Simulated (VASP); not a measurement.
Method: PBE GGA, VASP's PBE PAW potentials (set 64) (plane waves; VASP 6.6.1).

A VASP calculation is set up with these files.

POSCAR:
```
Pt
2.8423410
  0.0000000000   0.7093065188   0.7049002917
  0.6883554788   0.0000000000   0.7049002917
  0.6883554788   0.7093065188   0.0000000000
Pt
1
Cartesian
  0.0000000000   0.0000000000   0.0000000000
```

**INCAR**
```
SYSTEM=Pt
PREC=Low; ENCUT=400; LREAL=.False.
LASPH=.True.
EDIFF=1E-6; NELM=100; ALGO=Normal
LMAXMIX=6
ISMEAR=1; SIGMA=0.1
GGA=PE
ISIF=2
LWAVE=.False.; LCHARG=.False.
```

File KPOINTS:
```
Automatic mesh
0
Gamma
14 14 14
0 0 0
```

POTCAR, in this order: Pt (PBE.64 set). Program: vasp_std.

Unless said otherwise, spin-orbit coupling is left out, though it shifts the bands of the heavy elements here.

Q: Predict the energy per atom (σ→0), pressure, band gap (on the k-mesh).

A: 
| Property | Result |
|---|---|
| energy per atom (σ→0) | -6.101 eV/atom |
| band gap (on the k-mesh) | none (metal, semimetal or under 0.01 eV) |
| pressure | -3.14 GPa |

**OSZICAR**
```
...
DAV:   5    -0.648238006484E+01   -0.61106E-05   -0.61113E-05  8707   0.673E-02    0.112E+01
DAV:   6    -0.613913945737E+01    0.34324E+00   -0.95875E-01  7890   0.877E+00    0.593E+00
DAV:   7    -0.610451881239E+01    0.34621E-01   -0.14197E-01  8341   0.328E+00    0.244E+00
DAV:   8    -0.610141320791E+01    0.31056E-02   -0.41315E-03  8238   0.613E-01    0.467E-01
DAV:   9    -0.610127977272E+01    0.13344E-03   -0.67111E-05  8120   0.846E-02    0.185E-02
DAV:  10    -0.610128424705E+01   -0.44743E-05   -0.22206E-06  8811   0.142E-02    0.356E-03
DAV:  11    -0.610128427487E+01   -0.27819E-07   -0.44146E-08  4132   0.206E-03
   1 F= -.61012843E+01 E0= -.61012841E+01  d E =-.528207E-06
```

The crystal is fcc Pt with its cell strained to orthorhombic symmetry (Fmmm). The cell was not relaxed at this level. The run is one of a series of settings (PREC = Low against the base run), some of them coarse on purpose.
